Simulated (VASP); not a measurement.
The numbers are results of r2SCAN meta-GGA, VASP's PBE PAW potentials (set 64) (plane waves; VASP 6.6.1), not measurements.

VASP input:

**POSCAR**
```
LiF
1
    0.0000000000     1.9896748128     1.9896748128
    1.9896748128     0.0000000000     1.9896748128
    1.9896748128     1.9896748128     0.0000000000
Li F
1 1
Direct
 -0.0376946019   0.0376946019   0.0376946019
  0.5000000000   0.5000000000   0.5000000000
```

### KPOINTS
```
Automatic mesh
0
gamma
10 10 10
0 0 0
```

INCAR:
```
ALGO=Normal
EDIFF=1E-7
ENCUT=600
ISIF=2
ISMEAR=0
LASPH=.True.
LCHARG=.False.
LMIXTAU=.True.
LREAL=.False.
LWAVE=.False.
METAGGA=R2SCAN
NELM=100
PREC=Accurate
SIGMA=0.05
SYSTEM=LiF
```

POTCAR, in this order: Li_sv F (PBE.64 set). Program: vasp_std.

Task: What does the run give for the energy per atom (σ→0), largest force, band gap (on the k-mesh)?

Result: 
```
Property                          Result
------------------------  --------------
energy per atom (σ→0)     -5.940 eV/atom
band gap (on the k-mesh)        10.58 eV
largest force                 0.363 eV/Å
```

File OSZICAR:
```
...
DAV:  17    -0.118804962820E+02    0.85805E-05   -0.14884E-06  1863   0.214E-02    0.917E-04
DAV:  18    -0.118805009015E+02   -0.46195E-05   -0.15587E-06  1860   0.218E-02    0.262E-04
DAV:  19    -0.118804986749E+02    0.22265E-05   -0.47940E-08  2009   0.376E-03    0.137E-04
DAV:  20    -0.118804992759E+02   -0.60101E-06   -0.61524E-09  1010   0.138E-03    0.122E-04
DAV:  21    -0.118804991180E+02    0.15790E-06   -0.82083E-10   936   0.411E-04    0.902E-05
DAV:  22    -0.118804992251E+02   -0.10706E-06   -0.70290E-10   951   0.344E-04    0.219E-05
DAV:  23    -0.118804991827E+02    0.42457E-07   -0.55194E-11   935   0.134E-04
   1 F= -.11880499E+02 E0= -.11880499E+02  d E =-.132025E-13
```

The compound is LiF in the rock salt structure. This cell was strained or had an atom moved on purpose.
